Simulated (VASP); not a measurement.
Elastic constants (GPa) of a crystal from LDA (Ceperley-Alder, Perdew-Zunger), VASP's LDA PAW potentials (set 64) run with VASP:

```csv
,xx,yy,zz,yz,xz,xy
xx,78.3,61.8,61.8,0.0,0.0,0.0
yy,61.8,78.3,61.8,0.0,0.0,0.0
zz,61.8,61.8,78.3,0.0,0.0,0.0
yz,0.0,0.0,0.0,25.0,0.0,0.0
xz,0.0,0.0,0.0,0.0,25.0,0.0
xy,0.0,0.0,0.0,0.0,0.0,25.0
```

Finite-difference elastic constants of metals are sensitive to mesh and smearing; shear constants can be off by tens of GPa.

Problem. Work out the Voigt, Reuss and Hill moduli, Young's modulus and Poisson's ratio.

Solution. All eigenvalues are positive (smallest 16.5 GPa), so the crystal is stable. K_V = (C11+C22+C33+2(C12+C13+C23))/9 = (234.9 + 2×185.4)/9 = 67.3 GPa; G_V = (234.9 − 185.4 + 3×75.0)/15 = 18.3 GPa. From the compliances, K_R = 67.3 GPa and G_R = 13.8 GPa. Hill: K = 67.3 GPa, G = 16.0 GPa, E = 9KG/(3K+G) = 44.6 GPa, ν = (3K−2G)/(2(3K+G)) = 0.390. K/G = 4.19, above Pugh's 1.75; universal anisotropy A^U = 1.63.

Problem. With a density of 7.80 g/cm³, what are the mean sound speeds?

Solution. v_l = √((K+4G/3)/ρ) = 3.37 km/s and v_t = √(G/ρ) = 1.43 km/s. The crystal is HgS (zinc blende), cubic.

The compound is HgS in the zinc blende structure, metacinnabar; cinnabar is the stable form. It was relaxed first.
